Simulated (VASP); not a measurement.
Computed with LDA (Ceperley-Alder, Perdew-Zunger), VASP's LDA PAW potentials (set 64) (plane waves; VASP).

VASP input:

### POSCAR
```
SiC
1.0
  1.5084557560  -2.6127217721   0.0000000000
  1.5084557560   2.6127217721   0.0000000000
  0.0000000000   0.0000000000   4.9502729224
Si C
2 2
Cartesian
  1.5084557560  -0.8709089992   2.4731728335
  1.5084557560   0.8709089992   4.9483092947
  1.5084557560  -0.8709089992   4.3334524348
  1.5084557560   0.8709089992   1.8583159736
```

**KPOINTS**
```
K-points
0
G
 8 8 5
0 0 0
```

### INCAR
```
SYSTEM = SiC
PREC = Accurate; ENCUT = 620; LREAL = .False.
LASPH = .True.
EDIFF = 1E-6; NELM = 100; ALGO = Normal
ISMEAR = 0; SIGMA = 0.05
IBRION = 2; NSW = 40; ISIF = 3
EDIFFG = -0.02; PSTRESS = 200
LWAVE = .False.; LCHARG = .False.
```

POTCAR, in this order: Si C (LDA.64 set). Program: vasp_std.

The resulting files:

### OSZICAR
```
       N       E                     dE             d eps       ncg     rms          rms(c)
DAV:   1     0.390332976235E+02    0.39033E+02   -0.83061E+03   720   0.138E+03
DAV:   2    -0.341893262150E+02   -0.73223E+02   -0.68284E+02  1028   0.205E+02
DAV:   3    -0.376487811565E+02   -0.34595E+01   -0.34412E+01   952   0.443E+01
DAV:   4    -0.376884377753E+02   -0.39657E-01   -0.39625E-01   908   0.568E+00
DAV:   5    -0.376890979644E+02   -0.66019E-03   -0.66009E-03   936   0.694E-01    0.137E+01
DAV:   6    -0.334455578927E+02    0.42435E+01   -0.12228E+01   868   0.225E+01    0.633E+00
DAV:   7    -0.332723463920E+02    0.17321E+00   -0.10767E+00   912   0.708E+00    0.254E+00
DAV:   8    -0.332338512940E+02    0.38495E-01   -0.62560E-02   856   0.180E+00    0.646E-01
DAV:   9    -0.332300669836E+02    0.37843E-02   -0.69622E-03   884   0.637E-01    0.128E-01
DAV:  10    -0.332300981422E+02   -0.31159E-04   -0.38948E-04   872   0.158E-01    0.607E-02
DAV:  11    -0.332300995959E+02   -0.14537E-05   -0.11973E-05   912   0.332E-02    0.194E-02
DAV:  12    -0.332300981578E+02    0.14382E-05   -0.25379E-06   712   0.107E-02    0.422E-03
DAV:  13    -0.332300981132E+02    0.44588E-07   -0.79900E-07   528   0.580E-03
   1 F= -.28359253E+02 E0= -.28359253E+02  d E =-.283593E+02
       N       E                     dE             d eps       ncg     rms          rms(c)
DAV:   1    -0.328415907528E+02    0.38851E+00   -0.36526E+00   804   0.179E+01    0.248E+00
DAV:   2    -0.327674247854E+02    0.74166E-01   -0.15625E-01   876   0.315E+00    0.124E+00
DAV:   3    -0.327489600439E+02    0.18465E-01   -0.36440E-02   824   0.136E+00    0.236E-01
DAV:   4    -0.327471023336E+02    0.18577E-02   -0.31827E-03   880   0.403E-01    0.819E-02
DAV:   5    -0.327468879235E+02    0.21441E-03   -0.19576E-04   856   0.107E-01    0.836E-02
DAV:   6    -0.327468704534E+02    0.17470E-04   -0.83383E-06   912   0.269E-02    0.206E-02
DAV:   7    -0.327468666231E+02    0.38303E-05   -0.15639E-05   864   0.249E-02    0.653E-03
DAV:   8    -0.327468666323E+02   -0.91809E-08   -0.27982E-07   484   0.492E-03
   2 F= -.28293682E+02 E0= -.28293682E+02  d E =0.655716E-01
       N       E                     dE             d eps       ncg     rms          rms(c)
DAV:   1    -0.331426663281E+02   -0.39580E+00   -0.13019E+00   800   0.104E+01    0.148E+00
DAV:   2    -0.331152944662E+02    0.27372E-01   -0.48866E-02   868   0.180E+00    0.755E-01
DAV:   3    -0.331083908391E+02    0.69036E-02   -0.15232E-02   828   0.860E-01    0.144E-01
DAV:   4    -0.331077110058E+02    0.67983E-03   -0.17604E-03   876   0.289E-01    0.510E-02
DAV:   5    -0.331076259589E+02    0.85047E-04   -0.15252E-04   840   0.897E-02    0.462E-02
DAV:   6    -0.331076204854E+02    0.54735E-05   -0.45022E-06   896   0.194E-02    0.106E-02
DAV:   7    -0.331076175936E+02    0.28918E-05   -0.85516E-06   824   0.183E-02    0.440E-03
DAV:   8    -0.331076176250E+02   -0.31342E-07   -0.21850E-07   436   0.425E-03
   3 F= -.28402571E+02 E0= -.28402571E+02  d E =-.433180E-01
```

File OUTCAR:
```
------------------------ aborting loop because EDIFF is reached ----------------------------------------
  FORCE on cell =-STRESS in cart. coord.  units (eV):
  Direction    XX          YY          ZZ          XY          YZ          ZX
  --------------------------------------------------------------------------------------
  Total        4.6869011      4.6869003      4.6286972      0.0000000      0.0000000      0.0000000
  in kB      199.2286916    199.2286544    196.7545833      0.0000000      0.0000000      0.0000000
  external PRESSURE =      -1.5960236 kB  Pullay stress =     200.0000000 kB
  volume of cell :       37.69
      direct lattice vectors                 reciprocal lattice vectors
     1.491205825 -2.582844012 -0.000000000     0.335299119 -0.193585055  0.000000000
     1.491205825  2.582844012 -0.000000000     0.335299119  0.193585055 -0.000000000
     0.000000000  0.000000000  4.893039572     0.000000000 -0.000000000  0.204371942
  FREE ENERGIE OF THE ION-ELECTRON SYSTEM (eV)
  ---------------------------------------------------
  free  energy   TOTEN  =       -33.1076176250 eV

  energy  without entropy=      -33.1076176250  energy(sigma->0) =      -33.10761762
  enthalpy is  TOTEN    =       -28.4025712683 eV   P V=        4.7050463567

 reached required accuracy - stopping structural energy minimisation
```
(Selected blocks of OUTCAR.)

### CONTCAR
```
SiC
   1.00000000000000
     1.4912058247444289   -2.5828440119987213   -0.0000000000000000
     1.4912058247444289    2.5828440119987213   -0.0000000000000000
     0.0000000000000000    0.0000000000000000    4.8930395724663622
  Si              C
     2     2
Direct
     0.6666669999999968    0.3333330000000032    0.4996125739419291
     0.3333330000000032    0.6666669999999968    0.9996125739419290
     0.6666669999999968    0.3333330000000032    0.8753874260580710
     0.3333330000000032    0.6666669999999968    0.3753874260580709
```

OUTCAR:
```
 val. band max:        9.3156518992   @ k =   0.0000   0.0000   0.0000

 cond. band min:      11.5831130480   @ k =   0.3750   0.2500   0.0000


 Fermi energy:         9.5923627058

 k-point     1 :       0.0000    0.0000    0.0000
  band No.  band energies     occupation
      1      -6.9211      2.00000
      2      -2.9397      2.00000
      3       0.0479      2.00000
      4       7.9575      2.00000
      5       7.9575      2.00000
      6       9.1988      2.00000
      7       9.3156      2.00000
      8       9.3157      2.00000
      9      14.8793      0.00000
     10      16.4357      0.00000
     11      16.4358      0.00000
     12      16.4881      0.00000

 k-point     2 :       0.1250    0.0000    0.0000
  band No.  band energies     occupation
      1      -6.6293      2.00000
      2      -2.6916      2.00000
      3       0.3236      2.00000
      4       6.5253      2.00000
      5       7.4847      2.00000
      6       8.3785      2.00000
      7       9.0068      2.00000
      8       9.1666      2.00000
      9      15.0081      0.00000
     10      16.3566      0.00000
     11      16.9882      0.00000
     12      17.0074      0.00000

 k-point     3 :       0.2500    0.0000    0.0000
  band No.  band energies     occupation
      1      -5.7705      2.00000
      2      -2.0015      2.00000
      3       1.1042      2.00000
      4       3.9214      2.00000
      5       6.3545      2.00000
      6       6.6523      2.00000
      7       8.2581      2.00000
      8       8.7110      2.00000
      9      13.5892      0.00000
     10      15.2633      0.00000
     11      17.4181      0.00000
     12      17.5325      0.00000

 k-point     4 :       0.3750    0.0000    0.0000
  band No.  band energies     occupation
      1      -4.4243      2.00000
      2      -1.2840      2.00000
      3       1.4186      2.00000
      4       2.6467      2.00000
      5       4.1929      2.00000
      6       6.0252      2.00000
...
```

Energy and stress use the plane-wave basis of the starting cell. The band edges are those on the k-mesh, which misses K, where 2H-SiC has its conduction band minimum. The printed minimum is thus too high, and so is a gap read from it.

The compound is SiC in the wurtzite structure, the rare 2H polytype. This run relaxes it under an external pressure of 20 GPa. Symmetry was kept, so distortions that lower it aren't found.
